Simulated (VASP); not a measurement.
Method: PBEsol GGA, VASP's PBE PAW potentials (set 64) (plane waves; VASP 6.6.1).

The input files of a VASP run:

File POSCAR:
```
Na
1
    3.3571836295    -0.0000000000    -0.0000000000
    0.0000000000     3.3571836295    -0.0000000000
    0.0000000000     0.0000000000     3.3571836295
Na
1
Direct
  0.0000000000   0.0000000000   0.0000000000
```

INCAR:
```
ALGO  =  Normal
EDIFF  =  1E-7
ENCUT  =  400
GGA  =  PS
ICHARG  =  11
ISMEAR  =  0
LASPH  =  .TRUE.
LCHARG  =  .FALSE.
LORBIT  =  11
LREAL  =  .FALSE.
LWAVE  =  .FALSE.
NELM  =  100
PREC  =  Accurate
SIGMA  =  0.05
SYSTEM  =  Na
```

KPOINTS:
```
k-points along high-symmetry lines
15
Line-mode
Reciprocal
  0.000000   0.000000   0.000000 ! GAMMA
  0.000000   0.500000   0.000000 ! X

  0.000000   0.500000   0.000000 ! X
  0.500000   0.500000   0.000000 ! M

  0.500000   0.500000   0.000000 ! M
  0.000000   0.000000   0.000000 ! GAMMA

  0.000000   0.000000   0.000000 ! GAMMA
  0.500000   0.500000   0.500000 ! R

  0.500000   0.500000   0.500000 ! R
  0.000000   0.500000   0.000000 ! X

  0.500000   0.500000   0.500000 ! R
  0.500000   0.500000   0.000000 ! M
```

POTCAR, in this order: Na_pv (PBE.64 set). Program: vasp_std. Read from the step before: CHGCAR.

Output

OUTCAR:
```
 ion  position               nearest neighbor table
   1  0.000  0.000  0.000-
  LATTYP: Found a simple cubic cell.
 ALAT       =     3.3571836295
 Subroutine PRICEL returns:
 Original cell was already a primitive cell.
 Subroutine GETGRP returns: Found 48 space group operations
The static configuration has the point symmetry O_h .
The dynamic configuration has the point symmetry O_h .
 Subroutine INISYM returns: Found 48 space group operations
   k-points           NKPTS =     90   k-points in BZ     NKDIM =     90   number of bands    NBANDS=      7
   number of dos      NEDOS =    301   number of ions     NIONS =      1
   total plane-waves  NPLWV =  13824
   dimension x,y,z NGX =    24 NGY =   24 NGZ =   24
   dimension x,y,z NGXF=    48 NGYF=   48 NGZF=   48
   ions per type =               1
   PREC   = accura    normal or accurate (medium, high low for compatibility)
   ISTART =      0    job   : 0-new  1-cont  2-samecut
   ICHARG =     11    charge: 1-file 2-atom 10-const
   ISPIN  =      1    spin polarized calculation?
   LNONCOLLINEAR =      F non collinear calculations
   LSORBIT =      F    spin-orbit coupling
   INIWAV =      1    electr: 0-lowe 1-rand  2-diag
   ENCUT  =  400.0 eV  29.40 Ry    5.42 a.u.   5.47  5.47  5.47*2*pi/ulx,y,z
   NELM   =    100;   NELMIN=  2; NELMDL= -5     # of ELM steps
   EDIFF  = 0.1E-06   stopping-criterion for ELM
   LREAL  =      F    real-space projection
   NLSPLINE    = F    spline interpolate recip. space projectors
   LMAXMIX     =    2 max onsite mixed and CHGCAR
   VOSKOWN=      0    Vosko Wilk Nusair interpolation
   EDIFFG = 0.1E-05   stopping-criterion for IOM
   NSW    =      0    number of steps for IOM
   NBLOCK =      1;   KBLOCK =      1    inner block; outer block
   IBRION =     -1    ionic relax: 0-MD 1-quasi-New 2-CG
   NFREE  =      0    steps in history (QN), initial steepest desc. (CG)
   ISIF   =      2    stress and relaxation
   ISYM   =      2    0-nonsym 1-usesym 2-fastsym
   TEIN   =    0.0    initial temperature
   TEBEG  =    0.0;   TEEND  =   0.0 temperature during run
   SMASS  =  -3.00    Nose mass-parameter (am)
   PSTRESS=    0.0 pullay stress
   NELECT =       7.0000    total number of electrons
   EFERMI =   0.00;   METHOD = LEGACY
   ISMEAR =     0;   SIGMA  =   0.05  broadening in eV -4-tet -1-fermi 0-gaus
   IALGO  =     38    algorithm
   LDIAG  =      T    sub-space diagonalisation (order eigenvalues)
   IMIX   =      4    mixing-type and parameters
     AMIX     =   0.40;   BMIX     =  1.00
     AMIX_MAG =   1.60;   BMIX_MAG =  1.00
     AMIN     =   0.10
   GGA     = PS    functional components
   VOSKOWN =     0    Vosko Wilk Nusair interpolation
   LHFCALC =     F    Hartree Fock is set to
   LHFONE  =     F    Hartree Fock one center treatment
   AEXX    =    0.0000 exact exchange contribution
   IVDW    =     0    specifies the selected vdW correction
   LEPSILON=     F    determine dielectric tensor
   LRPA    =     F    only Hartree local field effects (RPA)
  energy-cutoff  :      400.00
  volume of cell :       37.84
      direct lattice vectors                 reciprocal lattice vectors
     3.357183630  0.000000000  0.000000000     0.297868723  0.000000000  0.000000000
     0.000000000  3.357183630  0.000000000     0.000000000  0.297868723  0.000000000
     0.000000000  0.000000000  3.357183630     0.000000000  0.000000000  0.297868723
 k-point     1 :   0.0000 0.0000 0.0000  plane waves:     691
 k-point     2 :   0.0000 0.0357 0.0000  plane waves:     715
 k-point     3 :   0.0000 0.0714 0.0000  plane waves:     715
 k-point     4 :   0.0000 0.1071 0.0000  plane waves:     711
 k-point     5 :   0.0000 0.1429 0.0000  plane waves:     703
 k-point     6 :   0.0000 0.1786 0.0000  plane waves:     695
 k-point     7 :   0.0000 0.2143 0.0000  plane waves:     695
 k-point     8 :   0.0000 0.2500 0.0000  plane waves:     683
 k-point     9 :   0.0000 0.2857 0.0000  plane waves:     687
 k-point    10 :   0.0000 0.3214 0.0000  plane waves:     687
 k-point    11 :   0.0000 0.3571 0.0000  plane waves:     687
...
```

**OSZICAR**
```
       N       E                     dE             d eps       ncg     rms          rms(c)
DAV:   1     0.180363819531E+02    0.18036E+02   -0.35988E+03  1309   0.683E+02
DAV:   2    -0.122223738325E+01   -0.19259E+02   -0.19250E+02  1323   0.133E+02
DAV:   3    -0.157808669914E+01   -0.35585E+00   -0.35583E+00  1736   0.260E+01
DAV:   4    -0.158061136979E+01   -0.25247E-02   -0.25247E-02  1498   0.174E+00
DAV:   5    -0.158065441561E+01   -0.43046E-04   -0.43046E-04  1715   0.209E-01
DAV:   6    -0.158065555631E+01   -0.11407E-05   -0.11407E-05  1512   0.284E-02
DAV:   7    -0.158065559048E+01   -0.34168E-07   -0.34153E-07  1680   0.474E-03
   1 F= -.15806556E+01 E0= -.15796781E+01  d E =-.195495E-02
```

OUTCAR:
```
 val. band max:        0.4885903058   @ k =   0.0000   0.5000   0.0000

 cond. band min:       0.5062467489   @ k =   0.0357   0.5000   0.0000



 k-point     1 :       0.0000    0.0000    0.0000
  band No.  band energies     occupation
      1     -24.7144      2.00000
      2     -24.7144      2.00000
      3     -24.7144      2.00000
      4      -2.9779      2.00000
      5       8.6750      0.00000
      6       8.6750      0.00000
      7      10.0698      0.00000

 k-point     2 :       0.0000    0.0357    0.0000
  band No.  band energies     occupation
      1     -24.7154      2.00000
      2     -24.7146      2.00000
      3     -24.7146      2.00000
      4      -2.9603      2.00000
      5       8.3816      0.00000
      6       8.6910      0.00000
      7      10.0838      0.00000

 k-point     3 :       0.0000    0.0714    0.0000
  band No.  band energies     occupation
      1     -24.7174      2.00000
      2     -24.7144      2.00000
      3     -24.7144      2.00000
      4      -2.9075      2.00000
      5       7.7835      0.00000
      6       8.7392      0.00000
      7      10.1258      0.00000

 k-point     4 :       0.0000    0.1071    0.0000
  band No.  band energies     occupation
      1     -24.7206      2.00000
      2     -24.7141      2.00000
      3     -24.7141      2.00000
      4      -2.8195      2.00000
      5       7.1029      0.00000
      6       8.8194      0.00000
      7      10.1959      0.00000

 k-point     5 :       0.0000    0.1429    0.0000
  band No.  band energies     occupation
      1     -24.7249      2.00000
      2     -24.7137      2.00000
      3     -24.7137      2.00000
      4      -2.6967      2.00000
      5       6.4023      0.00000
      6       8.9311      0.00000
      7      10.2940      0.00000

 k-point     6 :       0.0000    0.1786    0.0000
  band No.  band energies     occupation
      1     -24.7301      2.00000
      2     -24.7132      2.00000
...
```

The density is held fixed in this step, so its total energy and stress have no physical meaning. The crystal is a metal: the printed band edges are only the highest filled and lowest empty levels among the k-points of this path, and the small difference between them is not a band gap. The occupations are also set by filling the path's k-points alone, so the true Fermi level must be taken from the run on a uniform mesh that made the density.

The structure was generated: Na was put into the simple-cubic type (Pm-3m), which need not be its known phase. It was relaxed first, which changed the volume by -11 %.
